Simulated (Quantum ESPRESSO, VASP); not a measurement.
An input for Quantum ESPRESSO (LDA (PZ), spin-orbit coupling, PseudoDojo fully relativistic norm-conserving (PBE) pseudopotentials):

```
&CONTROL
    calculation = 'scf',
    prefix = 'pwscf',
    outdir = './tmp/',
    pseudo_dir = './',
    verbosity = 'high',
    tprnfor = .true.,
    tstress = .true.,
/
&SYSTEM
    ibrav = 0,
    nat = 5,
    ntyp = 3,
    ecutwfc = 85,
    occupations = 'fixed',
    nbnd = 50,
    noncolin = .true.,
    lspinorb = .true.,
    input_dft = 'pz',
/
&ELECTRONS
    conv_thr = 1e-10,
    mixing_beta = 0.3,
/
ATOMIC_SPECIES
K     39.0983  K.upf
I    126.9045  I.upf
O     15.9990  O.upf
ATOMIC_POSITIONS {crystal}
K     0.0083300000    0.0083300000    0.0083300000
I     0.5068500000    0.5068500000    0.5068500000
O     0.5454150000    0.5454150000    0.0990900000
O     0.0990900000    0.5454150000    0.5454150000
O     0.5454150000    0.0990900000    0.5454150000
K_POINTS {automatic}
5 5 5  0 0 0
CELL_PARAMETERS {angstrom}
   3.1527968297     1.8202680983     2.6647140000
  -3.1527968297     1.8202680983     2.6647140000
   0.0000000000    -3.6405361966     2.6647140000
```

**Question.** Translate it to VASP.

**Answer.** One set of files that does it:

KPOINTS:
```
Automatic mesh
0
Gamma
5 5 5
0 0 0
```

POSCAR:
```
KIO3
3.6405360
  0.8660254973   0.5000000000   0.7319565031
 -0.8660254973   0.5000000000   0.7319565031
  0.0000000000  -1.0000000000   0.7319565031
K I O
1 1 3
direct
  0.0083300000   0.0083300000   0.0083300000
  0.5068500000   0.5068500000   0.5068500000
  0.5454150000   0.5454150000   0.0990900000
  0.0990900000   0.5454150000   0.5454150000
  0.5454150000   0.0990900000   0.5454150000
```

INCAR:
```
SYSTEM = KIO3
PREC = Accurate
ENCUT = 400
EDIFF = 1E-6
NELM = 100
ALGO = Normal
LREAL = .FALSE.
LASPH = .TRUE.
ISMEAR = 0
SIGMA = 0.01
LMAXMIX = 4
LWAVE = .FALSE.
LCHARG = .FALSE.
ISIF = 2
LSORBIT = .TRUE.
LNONCOLLINEAR = .TRUE.
MAGMOM = 0.0 0.0 0.0 0.0 0.0 0.0 0.0 0.0 0.0 0.0 0.0 0.0 0.0 0.0 0.0
GGA_COMPAT = .FALSE.
LORBIT = 11
```

POTCAR, in this order: K_sv I O (LDA.64 set). Program: vasp_ncl.

Both are inputs of real runs that ended normally. What can't carry over is the choice of potentials or basis and its cut-off, and each code's defaults.

Fixed occupations appear in VASP as a very narrow Gaussian smearing.

VASP's LDA is the Perdew-Zunger fit; the other code's may be Perdew-Wang, which differs slightly.

The structure comes from a computed database's KIO3 entry (R3m); how it stands against other phases isn't given here. The cell was not relaxed at this level, and it may have been scaled.
